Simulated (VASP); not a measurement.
Computed with HSE06 screened hybrid, VASP's PBE PAW potentials (set 64) (plane waves; VASP).

A VASP calculation is set up with these files.

File KPOINTS:
```
Automatic mesh
0
Gamma
1 1 1
0 0 0
```

**INCAR**
```
LWAVE  =  .False.
NELM  =  50   ! most electronic steps
MAGMOM  =  64*0.0156
ENCUT  =  400
ISMEAR  =  0
ISYM  =  0
EDIFF  =  1E-5   ! SCF stop (eV)
ISPIN  =  2
LREAL  =  Auto   ! projection in real space or not
NUPDOWN  =  1
HFSCREEN  =  0.2
ALGO  =  Normal
SIGMA  =  0.05   ! width (eV)
LHFCALC  =  .True.
SYSTEM  =  Ga33As31
NELECT  =  257.0
LMAXMIX  =  4   ! l cut-off of mixed one-centre charges
AEXX  =  0.25
LORBIT  =  10
PREC  =  Normal
LASPH  =  .True.   ! aspherical one-centre terms
PRECFOCK  =  Fast
LCHARG  =  .False.
ISIF  =  0
GGA  =  PE   ! PBE
NELMIN  =  4
```

### POSCAR
```
Ga33As31
11.522210
  1.0000000366   0.0000000000   0.0000000000
  0.0000000000   1.0000000366   0.0000000000
  0.0000000000   0.0000000000   1.0000000366
Ga As
33 31
Cartesian
  0.5007158453   0.0002085146   0.0008658791
  0.7495273122   0.2508056929   0.0012379153
  0.7492892372   0.0001432239   0.2491497423
  0.0005039223   0.9994666363   0.0003019995
  0.2512154306   0.2499907668   0.0013293523
  0.5006122655   0.4996323053   0.0015270087
  0.7499039987   0.7494547215   0.0005279489
  0.2501595174   0.9998106462   0.2506368217
  0.5053567853   0.2501280029   0.2557892753
  0.6213252583   0.3791138600   0.3729222105
  0.7480351998   0.4955856956   0.2549317960
  0.4990348858   0.9999126131   0.4993172325
  0.7477098249   0.2501001429   0.4979756236
  0.7509712656   0.9999614674   0.7501773829
  0.9999080889   0.4991359226   0.0006778718
  0.2503600128   0.7494229287   0.0003438926
  0.9995100053   0.2513638089   0.2494451918
  0.2514289322   0.4997604554   0.2505208626
  0.5005037192   0.7488193700   0.2504488425
  0.9997729536   0.0000453528   0.5009239482
  0.2510280081   0.2506709147   0.4997284501
  0.5038353760   0.4959643523   0.4997075799
  0.7494201157   0.7486761266   0.4994842535
  0.2503379210   0.9993964342   0.7505643470
  0.4992357151   0.2512728759   0.7497584793
  0.7490232404   0.5007615525   0.7492253673
  0.0002976678   0.7495914218   0.2509290435
  0.9991009712   0.5005731137   0.4989393922
  0.2503786336   0.7494254342   0.4997750969
  0.9992723219   0.2492930162   0.7497244439
  0.2494679450   0.4992707903   0.7509941398
  0.5008773533   0.7499834383   0.7509904122
  0.0004718438   0.7494930191   0.7503785384
  0.6246298602   0.1241874800   0.1240472205
  0.8755549528   0.3759399435   0.1241814400
  0.8751484982   0.1247926933   0.3743365356
  0.1249052387   0.1250839355   0.1252258693
  0.3755807945   0.3743192728   0.1256119433
  0.6257150897   0.6254491485   0.1247579378
  0.8752338239   0.8748091063   0.1250558680
  0.3735756288   0.1237666892   0.3746190853
  0.8758225425   0.6262269552   0.3741447499
  0.6242314877   0.1246170378   0.6253485195
  0.8743500187   0.3752285174   0.6244273734
  0.8746484460   0.1253503252   0.8754973829
  0.1252788698   0.6248199484   0.1252313466
  0.3750607013   0.8747572791   0.1251824276
  0.1250551544   0.3752924947   0.3749571998
  0.3747586939   0.6254788238   0.3757439087
  0.6249757502   0.8750022018   0.3749228453
  0.1251822282   0.1253219875   0.6248665711
  0.3731339755   0.3760326882   0.6265409315
  0.6239843706   0.6266836766   0.6263239765
  0.8746648137   0.8745583790   0.6247844092
  0.3751940650   0.1249857878   0.8751746815
  0.6249981030   0.3753184481   0.8750352858
  0.8750369819   0.6248146320   0.8749694226
  0.1245561229   0.8755045162   0.3748208525
  0.1248180091   0.6247695334   0.6249716840
  0.3750101259   0.8746582583   0.6253374927
  0.1244199637   0.3748798684   0.8752198991
  0.3751641006   0.6247198835   0.8754839122
  0.6248338407   0.8757492266   0.8750995096
  0.1251023818   0.8747968516   0.8751124008
```

POTCAR, in this order: Ga As (PBE.64 set). Program: vasp_gam. Read from the step before: WAVECAR.

What VASP printed:

### OSZICAR
```
       N       E                     dE             d eps       ncg     rms          rms(c)
DAV:   1    -0.299485420532E+03   -0.29949E+03   -0.22047E+01   648   0.126E+01    0.134E+01
DAV:   2    -0.299823579389E+03   -0.33816E+00   -0.76125E-01   693   0.142E+00    0.876E+00
DAV:   3    -0.299731579841E+03    0.92000E-01   -0.18032E-01   702   0.717E-01    0.521E+00
DAV:   4    -0.299705892462E+03    0.25687E-01   -0.73176E-02   702   0.415E-01    0.293E+00
DAV:   5    -0.299697990739E+03    0.79017E-02   -0.11244E-02   702   0.162E-01    0.167E+00
DAV:   6    -0.299694721085E+03    0.32697E-02   -0.18020E-03   711   0.739E-02    0.943E-01
DAV:   7    -0.299693574666E+03    0.11464E-02   -0.69541E-04   702   0.473E-02    0.516E-01
DAV:   8    -0.299693219866E+03    0.35480E-03   -0.23389E-04   711   0.283E-02    0.280E-01
DAV:   9    -0.299693115293E+03    0.10457E-03   -0.76428E-05   720   0.175E-02    0.151E-01
DAV:  10    -0.299693089356E+03    0.25937E-04   -0.29249E-05   576   0.116E-02    0.820E-02
DAV:  11    -0.299693086869E+03    0.24878E-05   -0.13855E-05   432   0.804E-03
   1 F= -.29969309E+03 E0= -.29969309E+03  d E =-.137246E-09  mag=     1.0000
```

OUTCAR:
```
------------------------ aborting loop because EDIFF is reached ----------------------------------------
  volume of cell :     1529.70
      direct lattice vectors                 reciprocal lattice vectors
    11.522210422  0.000000000  0.000000000     0.086788903  0.000000000  0.000000000
     0.000000000 11.522210422  0.000000000     0.000000000  0.086788903  0.000000000
     0.000000000  0.000000000 11.522210422     0.000000000  0.000000000  0.086788903
  FREE ENERGIE OF THE ION-ELECTRON SYSTEM (eV)
  ---------------------------------------------------
  free  energy   TOTEN  =      -299.6930868685 eV

  energy  without entropy=     -299.6930868684  energy(sigma->0) =     -299.69308687

  exchange ACFDT corr.  =         0.00000000  see jH, gK, PRB 81, 115126

 total charge

# of ion       s       p       d       tot
------------------------------------------
    1        1.098   1.205   0.140   2.444
    2        1.106   1.187   0.137   2.431
    3        1.105   1.190   0.138   2.432
    4        1.105   1.190   0.137   2.432
    5        1.097   1.195   0.138   2.430
    6        1.104   1.189   0.138   2.431
    7        1.097   1.199   0.139   2.435
    8        1.098   1.206   0.140   2.444
    9        1.169   1.177   0.116   2.462
   10        1.143   1.458   0.077   2.678
   11        1.169   1.180   0.116   2.465
   12        1.104   1.188   0.137   2.430
   13        1.159   1.171   0.114   2.444
   14        1.098   1.196   0.138   2.432
   15        1.098   1.205   0.140   2.443
   16        1.106   1.192   0.138   2.436
   17        1.105   1.188   0.137   2.430
   18        1.104   1.188   0.137   2.430
   19        1.104   1.189   0.138   2.431
   20        1.098   1.195   0.138   2.431
   21        1.106   1.186   0.137   2.429
   22        1.166   1.184   0.116   2.467
   23        1.106   1.187   0.137   2.430
   24        1.105   1.190   0.137   2.432
   25        1.104   1.187   0.137   2.428
   26        1.104   1.188   0.137   2.430
   27        1.098   1.206   0.140   2.444
   28        1.104   1.188   0.137   2.430
   29        1.097   1.198   0.138   2.433
   30        1.098   1.193   0.138   2.428
   31        1.098   1.205   0.140   2.444
   32        1.098   1.206   0.141   2.444
   33        1.105   1.192   0.137   2.434
   34        1.222   1.637   0.027   2.885
   35        1.222   1.636   0.027   2.885
   36        1.223   1.627   0.026   2.876
   37        1.221   1.631   0.026   2.878
   38        1.223   1.627   0.026   2.875
   39        1.222   1.630   0.026   2.879
   40        1.221   1.632   0.026   2.879
   41        1.222   1.636   0.027   2.885
   42        1.222   1.636   0.027   2.885
   43        1.223   1.626   0.026   2.875
   44        1.223   1.625   0.026   2.874
   45        1.222   1.631   0.026   2.878
   46        1.222   1.630   0.026   2.878
   47        1.222   1.630   0.026   2.878
   48        1.229   1.627   0.025   2.881
   49        1.222   1.630   0.026   2.878
   50        1.229   1.627   0.025   2.881
   51        1.222   1.630   0.026   2.877
   52        1.222   1.636   0.027   2.884
   53        1.222   1.636   0.027   2.885
   54        1.222   1.630   0.026   2.878
   55        1.221   1.631   0.026   2.878
   56        1.229   1.627   0.025   2.881
   57        1.221   1.631   0.026   2.878
   58        1.216   1.640   0.026   2.882
   59        1.221   1.631   0.026   2.878
   60        1.221   1.632   0.026   2.879
   61        1.216   1.638   0.026   2.880
   62        1.222   1.630   0.026   2.878
   63        1.216   1.640   0.026   2.882
   64        1.228   1.630   0.026   2.883
--------------------------------------------------
tot         74.544  90.178   5.210 169.932

 magnetization (x)

# of ion       s       p       d       tot
------------------------------------------
    1        0.009   0.000  -0.000   0.009
    2        0.026   0.001  -0.000   0.027
    3        0.023   0.001  -0.000   0.024
    4        0.021   0.001  -0.000   0.022
    5        0.008   0.000  -0.000   0.008
    6        0.022   0.001  -0.000   0.023
    7        0.008   0.000  -0.000   0.008
    8        0.009   0.000  -0.000   0.009
    9        0.007   0.003  -0.000   0.010
   10        0.008   0.001  -0.000   0.009
   11        0.007   0.003  -0.000   0.010
   12        0.023   0.001  -0.000   0.024
   13        0.005   0.004  -0.000   0.009
   14        0.009   0.000  -0.000   0.009
   15        0.009   0.000  -0.000   0.009
   16        0.023   0.001  -0.000   0.024
   17        0.023   0.001  -0.000   0.024
   18        0.023   0.001  -0.000   0.023
   19        0.023   0.001  -0.000   0.024
   20        0.009   0.000  -0.000   0.009
   21        0.026   0.001  -0.000   0.027
...
```
(Selected blocks of OUTCAR.)

File OUTCAR:
```
 val. band max:        2.6903603088   @ k =   0.0000   0.0000   0.0000

 cond. band min:       2.9217813555   @ k =   0.0000   0.0000   0.0000


 Fermi energy:         2.9399724705

 spin component 1

 k-point     1 :       0.0000    0.0000    0.0000
  band No.  band energies     occupation
      1     -11.7266      1.00000
      2     -10.8655      1.00000
      3     -10.8612      1.00000
      4     -10.8477      1.00000
      5     -10.8446      1.00000
      6     -10.8191      1.00000
      7     -10.7349      1.00000
      8     -10.1980      1.00000
      9     -10.1974      1.00000
     10     -10.1960      1.00000
     11     -10.1905      1.00000
     12     -10.1896      1.00000
     13     -10.1889      1.00000
     14     -10.1692      1.00000
     15     -10.1660      1.00000
     16     -10.1556      1.00000
     17     -10.1144      1.00000
     18     -10.1089      1.00000
     19     -10.0885      1.00000
     20      -9.9835      1.00000
     21      -9.9811      1.00000
     22      -9.9722      1.00000
     23      -9.5956      1.00000
     24      -9.3752      1.00000
     25      -9.3580      1.00000
     26      -9.3567      1.00000
     27      -9.2830      1.00000
     28      -9.2405      1.00000
     29      -9.2330      1.00000
     30      -9.2256      1.00000
     31      -9.2186      1.00000
     32      -5.7358      1.00000
     33      -5.3774      1.00000
     34      -5.3747      1.00000
     35      -5.3728      1.00000
     36      -5.1965      1.00000
     37      -5.1814      1.00000
     38      -5.1785      1.00000
     39      -5.1505      1.00000
     40      -5.1332      1.00000
     41      -5.1319      1.00000
     42      -5.0606      1.00000
     43      -4.9707      1.00000
     44      -4.9683      1.00000
     45      -4.9190      1.00000
     46      -4.1665      1.00000
     47      -4.1650      1.00000
     48      -4.1595      1.00000
     49      -4.1564      1.00000
...
```

The cell is charged, with a uniform compensating background. The supercell is sampled at Γ alone, which is coarse: total energies, pressure and levels can be off, energies of defects by several tenths of an eV.

The cell is a supercell with a defect, built from GaAs (zinc blende): Ga_As, charge -3. The unpaired electron isn't bound at the defect: its moment is spread over the whole cell, mostly in s states, as for an electron in the host's conduction band. The "val. band max" printed above is this electron's level, so its distance to the "cond. band min" isn't the gap of GaAs. The cell's shape comes from a PBE relaxation.
